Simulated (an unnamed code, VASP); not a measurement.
## InS (In2S2 4 layers, AB) in two plane-wave programs

Wanted: the spread between two codes on one cell, functional and k mesh. Of the first pair: The structure shown is the start of the unnamed-code relaxation below; VASP solves that cell, so the two are compared at the walk's first step.

Program: the unnamed code. Level of theory: plane waves, with VASP 6.6.1 beside it; PBE with D3(BJ). Results are calculated unless marked as measured.

## (1) The starting structure

The cell holds 16 atoms: 8 S and 8 In. Cell: a = 3.900 Å, b = 3.900 Å, c = 89.150 Å, α = 90.0°, β = 90.0°, γ = 120.0°. Vacuum lies along c.

## (2) the unnamed code: relaxation, PBE with D3(BJ)

The unnamed code runs on its PAW soft_1 files.

The two programs are compared at the cell with which this relaxation starts, whose forces are those of its first step.

File input.yaml:

```yaml
crystal:
  lattice:
    - [3.9, 0.0, 0.0]
    - [-1.95, 3.3774990748, 0.0]
    - [0.0, 0.0, 89.1502243944]
  atoms:
    - { symbol: S, position: [0.3333333333, 0.6666666667, 0.3370715015] }
    - { symbol: In, position: [0.0, 0.0, 0.349256306] }
    - { symbol: In, position: [0.0, 0.0, 0.3811126476] }
    - { symbol: S, position: [0.3333333333, 0.6666666667, 0.393297452] }
    - { symbol: S, position: [0.6666666667, 0.3333333333, 0.426948517] }
    - { symbol: In, position: [0.3333333333, 0.6666666667, 0.4391333215] }
    - { symbol: In, position: [0.3333333333, 0.6666666667, 0.4709896631] }
    - { symbol: S, position: [0.6666666667, 0.3333333333, 0.4831744675] }
    - { symbol: S, position: [0.3333333333, 0.6666666667, 0.5168255325] }
    - { symbol: In, position: [0.0, 0.0, 0.5290103369] }
    - { symbol: In, position: [0.0, 0.0, 0.5608666785] }
    - { symbol: S, position: [0.3333333333, 0.6666666667, 0.573051483] }
    - { symbol: S, position: [0.6666666667, 0.3333333333, 0.606702548] }
    - { symbol: In, position: [0.3333333333, 0.6666666667, 0.6188873524] }
    - { symbol: In, position: [0.3333333333, 0.6666666667, 0.650743694] }
    - { symbol: S, position: [0.6666666667, 0.3333333333, 0.6629284985] }
  periodic: [true, true, false]
kpoints:
  mp_grid: { grid: [12, 12, 1] }
hamiltonian:
  xc: pbe
  dispersion: d3bj
  pseudopotentials: { kind: paw, paw: { folder: soft_1 } }
scf:
  occupations: { method: fermi_dirac, width: 0.05 }
  convergence: { dr2_threshold: 1.0e-09 }
relax:
  f_tol: 0.004
  max_steps: 90
  cell: {}
output:
  write_potential: true
  write_density: true
  volumetric_format: npy
```

On the command line:

```
> dft run input.yaml --threads 4 --pin off --max-ram 12288MiB --backend cpu --events-out ev --progress --plain --runs-dir out
```

Numbers of over 12 decimals in the logs are rounded to 6 here.

The program printed:

```text
Warning: relax.cell: scf.convergence.dr2_threshold = 1e-9 eV is looser than the 1.04923535189e-10 eV advised for a relaxation that steers and ends on the stress (1e-10 eV for each atom of the cell: 16, times the square of relax.cell.stress_2d_tol = 0.05 N/m over 39.1 Å (the atoms' height at the walk's start and 5 Å past either face), 1.280e-2 GPa, over a crystal's default 0.05). What an SCF threshold leaves in a stress goes as its square root, and in the free energy as the threshold itself, and one threshold admits the most on a small cell: [figures from the program's tests cut] Set scf.convergence.dr2_threshold to 1.04923535189e-10 eV or tighter. [rest of the remark cut]
Engine: dft, x86_64-unknown-linux-gnu
Pseudopotentials: kind: paw
Pseudopotential: S, paw, valence charge 6, recommended cutoff 420 eV (normal), soft_1/S.paw
Pseudopotential: In, paw, valence charge 13, recommended cutoff 420 eV (normal), soft_1/In.paw
Functional definition: PBE
  parameter kappa = 0.804
  parameter beta = 0.066725
  exchange = pbe_x(kappa = kappa, mu = beta*pi^2/3)
  correlation = pbe_c(beta = beta)
Crystal: 16 atoms, lattice volume = 1174.309 Å³
Basis set: ecut = 420 eV, 23229 PW (Γ), exchange–correlation on 54×54×1200 points (8 copies of the dense FFT grid, shifted against one another)
Bands: 92, of which v1, the nominal top of the filled ones, is band 76 counted from 1 (75 counted from 0)
Symmetry: 6 space group operations
Space group: P3m1 (ITA 156), of the structure as read, at distance tolerance 1.1e-4 Å
k-points: 19 of 144 (time reversal used)
Non-local potential: S, projectors of the file, l = 0: 2, l = 1: 2, l = 2: 1
Non-local potential: In, projectors of the file, l = 0: 2, l = 1: 2, l = 2: 2, l = 3: 1
PAW form: soft (Blöchl's): semilocal exchange-correlation on the pseudo side does not see the compensation charge
PAW one-centre angular grid: S, 110 points (default); XC on 64 Gauss nodes
PAW one-centre angular grid: In, 590 points (default); XC on 64 Gauss nodes
Initial density: superposition of atomic densities (neutral atoms: chi_scale 0, normalization atom)
Initial wavefunctions: pseudopotential atomic-orbital guess
Functional: x = pbe(κ = 0.804, μ = 0.219515), c = pbe(β = 0.066725)
SCF iter   1: F=—  HF=-52015.312384 eV  |F-HF|=—  |Δ(HF+E_count)|=         —  Δρ=2.32e-2  dr2=1.23e1  ethr=3.10e-3  ⟨swp⟩=12.7  Hψ=10850  notcnv=0  defer=27
preconditioner: auto → Resta (q_TF=auto, 1.940 Å⁻¹)  ε∞=2.0  [insulator: Δε(μ)=1.197 eV  Ē_g=13.196 eV  σ=0.050 eV  W_gap=1.00  n_scr=144 (ndim 8)  ℏωp=13.4 eV  f_vac=0.633  D(μ)=0.00/eV (n_scr^D=0)  ε∞_Penn≈2.0  vacuum switching on, ρ_ref=1.3e-2 e/Å³]
SCF iter   2: F=—  HF=-52012.314476 eV  |F-HF|=—  |Δ(HF+E_count)|=    3.00e0  Δρ=1.06e-2  dr2=1.68e0  ethr=3.10e-3  ⟨swp⟩=4.7  Hψ=4491  notcnv=0  defer=160
SCF iter   3: F=—  HF=-52012.126692 eV  |F-HF|=—  |Δ(HF+E_count)|=   1.88e-1  Δρ=5.32e-3  dr2=3.07e-1  ethr=1.11e-3  ⟨swp⟩=4.4  Hψ=3746  notcnv=0  defer=156
SCF iter   4: F=—  HF=-52012.122836 eV  |F-HF|=—  |Δ(HF+E_count)|=   3.86e-3  Δρ=1.56e-3  dr2=2.79e-2  ethr=2.02e-4  ⟨swp⟩=3.2  Hψ=3377  notcnv=0  defer=156
SCF iter   5: F=—  HF=-52012.128808 eV  |F-HF|=—  |Δ(HF+E_count)|=   5.97e-3  Δρ=3.81e-4  dr2=1.82e-2  ethr=1.83e-5  ⟨swp⟩=3.2  Hψ=3690  notcnv=0  defer=156
SCF iter   6: F=—  HF=-52012.127195 eV  |F-HF|=—  |Δ(HF+E_count)|=   1.61e-3  Δρ=2.11e-4  dr2=7.45e-4  ethr=1.20e-5  ⟨swp⟩=1.9  Hψ=1994  notcnv=0  defer=156
SCF iter   7: F=—  HF=-52012.127697 eV  |F-HF|=—  |Δ(HF+E_count)|=   5.02e-4  Δρ=1.01e-4  dr2=4.44e-4  ethr=4.90e-7  ⟨swp⟩=3.2  Hψ=3907  notcnv=0  defer=156
SCF iter   8: F=—  HF=-52012.127722 eV  |F-HF|=—  |Δ(HF+E_count)|=   2.46e-5  Δρ=5.19e-5  dr2=1.87e-4  ethr=2.92e-7  ⟨swp⟩=2.6  Hψ=2400  notcnv=0  defer=156
SCF iter   9: F=—  HF=-52012.127711 eV  |F-HF|=—  |Δ(HF+E_count)|=   1.09e-5  Δρ=2.35e-5  dr2=1.10e-5  ethr=1.23e-7  ⟨swp⟩=2.3  Hψ=2067  notcnv=0  defer=156
SCF iter  10: F=—  HF=-52012.127846 eV  |F-HF|=—  |Δ(HF+E_count)|=   1.35e-4  Δρ=8.28e-6  dr2=3.69e-6  ethr=7.26e-9  ⟨swp⟩=3.2  Hψ=3905  notcnv=0  defer=156
SCF iter  11: F=—  HF=-52012.127846 eV  |F-HF|=—  |Δ(HF+E_count)|=   1.38e-7  Δρ=5.34e-6  dr2=1.46e-6  ethr=2.43e-9  ⟨swp⟩=2.5  Hψ=2354  notcnv=0  defer=156
SCF iter  12: F=—  HF=-52012.127846 eV  |F-HF|=—  |Δ(HF+E_count)|=   3.79e-9  Δρ=2.79e-6  dr2=9.36e-8  ethr=9.62e-10  ⟨swp⟩=2.5  Hψ=2168  notcnv=0  defer=156
[...]
SCF converged after 10 iterations
Free energy (F): -52012.355587 eV
Harris-Foulkes:  -52012.355587 eV  (|F-HF|=1.16e-9)
Internal energy: -52012.355585 eV  (E = F + TS)
E sigma→0 (E₀):  -52012.355586 eV
Entropy (-TS):   -0.000002 eV (-0.000 meV/atom)
Fermi energy:    -5.318166 eV
--- Per-component energies (eV) ---
  E_band       = -2390.942807
  E_kinetic    = 2588.404792
  E_local      = -1883275.773092  (includes V_loc(G=0)·N_el)
  E_nonlocal   = 2894.628103
  E_hartree    = 939536.043288
  E_xc         = -1849.237542
  E_vxc        = -1369.444538  (∫ρ·V_xc dr)
  E_paw        = -38547.287152  (= ΣΔE_a)
  E_vpaw       = -2300.848301  (= ΣTr[D̂ρ^β])
  E_aug_tail   = 0.001169  (compensation charges beyond the density's cutoff)
  E_ewald      = 926645.078142
  E_disp       = -4.213292  (pairwise vdW)
  E_smearing   = -0.000002  (= −TS)
  E_closure    = 0.000000  (closes the sum)
  Σ components = -52012.355587   (vs F -52012.355587, Δ=0.00e0)
--- Forces (eV/Å), atoms counted from 1 ---
  atom   1  S     -0.00000000    -0.00000000    -0.00010835
  atom   2  In     0.00000000     0.00000000    -0.00002173
  atom   3  In     0.00000000     0.00000000    -0.00019918
  atom   4  S     -0.00000000    -0.00000000    -0.00004633
  atom   5  S     -0.00000000    -0.00000000    -0.00018135
  atom   6  In     0.00000000     0.00000000     0.00006790
  atom   7  In     0.00000000     0.00000000     0.00008768
  atom   8  S     -0.00000000    -0.00000000     0.00089301
  atom   9  S     -0.00000000    -0.00000000    -0.00091761
  atom  10  In     0.00000000     0.00000000    -0.00005647
  atom  11  In     0.00000000     0.00000000    -0.00006855
  atom  12  S     -0.00000000    -0.00000000     0.00014600
  atom  13  S     -0.00000000    -0.00000000     0.00005468
  atom  14  In     0.00000000     0.00000000     0.00021757
  atom  15  In     0.00000000     0.00000000     0.00002850
  atom  16  S     -0.00000000    -0.00000000     0.00010428
  max |Σ_I F_I| component: 6.20e-8 eV/Å
--- 2D stress c σ (N/m, compression-positive) ---
       -0.010479      -0.000000       0.000000
        0.000000      -0.010479       0.000000
        0.000000       0.000000      -0.000000
  P = ½ c Tr σ = -0.0105 N/m
--- Band table (eV; the first three rows and the last of 19) ---
  k-point 0: bands = [... 72 lower, -7.0185, -6.6935, -6.2829, -5.8939, -4.8618, -4.5662, -4.2316, -3.9851, ... 12 higher]
  k-point 1: bands = [... 72 lower, -6.7973, -6.5358, -6.1948, -5.8872, -4.4804, -4.2727, -4.0092, -3.8040, ... 12 higher]
  k-point 2: bands = [... 72 lower, -6.6634, -6.4438, -6.1884, -5.9937, -3.8566, -3.7590, -3.6237, -3.5063, ... 12 higher]
  k-point 18: bands = [... 72 lower, -7.3378, -7.3174, -7.2148, -7.1358, -3.7604, -3.6902, -3.6852, -3.6595, ... 12 higher]
  the weakly bound empty levels are not read free of the cell's end (no_gap_told)
--- Relaxed structure (8 steps of the walk, 8 accepted, 2 SCFs on fresh bases) ---
  F+E_penalty+E_count = -52012.35558711 eV   max|allowed force component| = 9.176e-4 eV/Å   (the final SCF, on the basis selected at the relaxed cell)
  cell:  # Å, volume = 1162.5108 Å³
    - [3.880359, 0.0, 0]
    - [-1.940180, 3.360490, 0]
    - [0, 0, 89.1502243944]
  atoms:
    - { symbol: S, position: [0.333333, 0.666667, 0.335653] }
    - { symbol: In, position: [-1.850371707600888e-17, -3.238150488543893e-17, 0.349005] }
    - { symbol: In, position: [-1.850371707600888e-17, -3.238150488543893e-17, 0.380389] }
    - { symbol: S, position: [0.333333, 0.666667, 0.393658] }
    - { symbol: S, position: [0.666667, 0.333333, 0.425964] }
    - { symbol: In, position: [0.333333, 0.666667, 0.439230] }
    - { symbol: In, position: [0.333333, 0.666667, 0.470598] }
    - { symbol: S, position: [0.666667, 0.333333, 0.483864] }
    - { symbol: S, position: [0.333333, 0.666667, 0.516149] }
    - { symbol: In, position: [-1.850371707600888e-17, -3.238150488543893e-17, 0.529408] }
    - { symbol: In, position: [-1.850371707600888e-17, -3.238150488543893e-17, 0.560776] }
    - { symbol: S, position: [0.333333, 0.666667, 0.574035] }
    - { symbol: S, position: [0.666667, 0.333333, 0.606330] }
    - { symbol: In, position: [0.333333, 0.666667, 0.619606] }
    - { symbol: In, position: [0.333333, 0.666667, 0.650991] }
    - { symbol: S, position: [0.666667, 0.333333, 0.664342] }
```

The job ended after 7.5 min (4 threads of AMD EPYC 9R14 (Zen 4), shared host; peak memory 3.2 GiB).

The column dr2 measures how far the density is from self-consistency, as an energy; F and HF (Harris–Foulkes) agree once it is small.

(Part 1 of 2 ends here.)

[Lines on the potential files, build, host, timing and source positions are cut from VASP's logs without a mark.]

[Logs are printed without paths, hosts, clocks, repeated set-up lines and the standing remarks that a program may print on its own settings, such as how far it seeks lower states.]

[Hosts, paths, dates, database ids (printed as entryN), source tags and the programs' standing remarks are cut or masked in the printed files.]

[VASP runs that did not converge can be left out without a line of their own.]
